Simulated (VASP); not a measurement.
A convergence study with VASP on Rh (fcc): one setting is varied, all else stays as given below, so the limit is that of these other settings. Each run relaxes cell and ions from the cell shown.

```yaml
crystal:
  lattice:
    - [0.00000, 1.90000, 1.90000]
    - [1.90000, 0.00000, 1.90000]
    - [1.90000, 1.90000, 0.00000]
  atoms:
    - { symbol: Rh, position: [0.00000, 0.00000, 0.00000] }
```

The numbers are results of PBEsol GGA, VASP's PBE PAW potentials (set 64) (plane waves; VASP 6.6.1), not measurements. The tightest run used: 550 eV cut-off, 21×21×21 Γ-centred mesh, first-order Methfessel-Paxton smearing of 0.10 eV, potentials Rh_pv.

### Question
The settings run are 2×2×2 mesh; 3×3×3 mesh; 4×4×4 mesh; 5×5×5 mesh; 6×6×6 mesh; 7×7×7 mesh; 8×8×8 mesh; 9×9×9 mesh; 10×10×10 mesh; 11×11×11 mesh; 12×12×12 mesh; 13×13×13 mesh; 15×15×15 mesh; 16×16×16 mesh; 17×17×17 mesh; 18×18×18 mesh; 19×19×19 mesh; 20×20×20 mesh; 21×21×21 mesh. From which on does the relaxed volume stay within 0.05 Å³/atom of the tightest run?

### Answer
From 8×8×8 mesh on: it is off by 0.044 there and by no more than 0.05 in any finer run, while 7×7×7 mesh is off by 0.066.
| setting | relaxed volume (Å³/atom) | E (eV/atom) | irreducible k-points | difference judged (Å³/atom) |
|---|---|---|---|---|
| 2×2×2 mesh | 17.344 | -4.7517 | 3 | 3.856 |
| 3×3×3 mesh | 14.634 | -6.7566 | 4 | 1.146 |
| 4×4×4 mesh | 13.156 | -8.5933 | 8 | 0.332 |
| 5×5×5 mesh | 13.616 | -7.9821 | 10 | 0.128 |
| 6×6×6 mesh | 13.565 | -8.0529 | 16 | 0.077 |
| 7×7×7 mesh | 13.422 | -8.2037 | 20 | 0.066 |
| 8×8×8 mesh | 13.532 | -8.1020 | 29 | 0.044 |
| 9×9×9 mesh | 13.493 | -8.1320 | 35 | 0.005 |
| 10×10×10 mesh | 13.488 | -8.1465 | 47 | 0.000 |
| 11×11×11 mesh | 13.514 | -8.1251 | 56 | 0.026 |
| 12×12×12 mesh | 13.482 | -8.1426 | 72 | 0.006 |
| 13×13×13 mesh | 13.494 | -8.1387 | 84 | 0.006 |
| 15×15×15 mesh | 13.489 | -8.1385 | 120 | 0.001 |
| 16×16×16 mesh | 13.494 | -8.1368 | 145 | 0.006 |
| 17×17×17 mesh | 13.489 | -8.1410 | 165 | 0.001 |
| 18×18×18 mesh | 13.490 | -8.1381 | 195 | 0.002 |
| 19×19×19 mesh | 13.491 | -8.1379 | 220 | 0.003 |
| 20×20×20 mesh | 13.490 | -8.1391 | 256 | 0.002 |
| 21×21×21 mesh | 13.488 | -8.1389 | 286 | 0.000 |

The compound is Rh in the fcc structure.
